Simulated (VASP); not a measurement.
Set up this calculation in VASP 6.6.1, as the native input.

- Task: relaxation of cell and atoms
- Functional: PBE
- Potentials or basis: VASP PAW PBE potentials, release 64 (Ti_sv, Sn_d, Te)
- Cutoff: 520 eV
- k mesh: 4 × 4 × 4
- Occupations: gaussian, width 0.15 eV
- Spin: no spin polarisation
- Further INCAR settings: PREC = Normal; ALGO = Fast; EDIFF = 0.0001; IBRION = 2; EDIFFG = -0.08; NSW = 24; ISIF = 3

The structure of Ti2SnTe2 lies in POSCAR:

```
Ti2SnTe2
1.0
   -2.3951539200      3.0201046400      4.6296298700
    2.3951539200     -3.0201046400      4.6296298700
    2.3951539200      3.0201046400     -4.6296298700
Ti Sn Te
2 1 2
Direct
    0.7422340000      0.5000000000      0.2422340000
    0.2577660000      0.5000000000      0.7577660000
    0.0000000000      0.0000000000      0.0000000000
    0.6991500100      0.1991500100      0.5000000000
    0.3008499900      0.8008499900      0.5000000000
```

The cell was built by a generator and needn't be a form met in nature.

One way to write it, as run:

INCAR

```
  PREC = Normal
  ENCUT = 520
  EDIFF = 1E-4
  ISMEAR = 0
  SIGMA = 0.15
  LREAL = F
  LASPH = T
  NELM = 60
  ALGO = Fast
  ISIF = 3
  LWAVE = F
  LCHARG = F
  GGA = PE
  IBRION = 2
  NSW = 24
  EDIFFG = -0.08
```

KPOINTS

```
Automatic mesh
0
Gamma
  4 4 4
```

Potentials or basis: VASP PAW PBE potentials, release 64 (Ti_sv, Sn_d, Te).

Launch:

```bash
$ cat potpaw_PBE.64/Ti_sv/POTCAR potpaw_PBE.64/Sn_d/POTCAR potpaw_PBE.64/Te/POTCAR > POTCAR
$ mpirun -np 1 vasp_std > vasp.out
```

Results of the run:

```yaml
Relaxed_volume: 23.01 Å³/atom
Relaxed_cell: a = 5.697 Å, b = 5.697 Å, c = 5.697 Å, α = 132.71°, β = 118.75°, γ = 80.83°
Space_group_after_relaxing_to_0.05_Å: Immm (No. 71)
Energy_gained_by_relaxing: 111.5 meV/atom
Ionic_steps: 7
Pressure_after_relaxing: 0.1 GPa
Largest_force_after_relaxing: 0.050 eV/Å
Band_gap_on_the_k_mesh: none (metal or under the smearing width)
```

Caveat: the k mesh is coarse (spacing up to 0.42 Å⁻¹), so the values aren't converged; the relaxation stopped at a loose force limit of 0.08 eV/Å, so its end isn't a converged minimum.

It took 3.1 min on 1 thread of Intel(R) Xeon(R) 6975P-C (Granite Rapids), with other jobs on the host, peak memory 0.27 GiB.
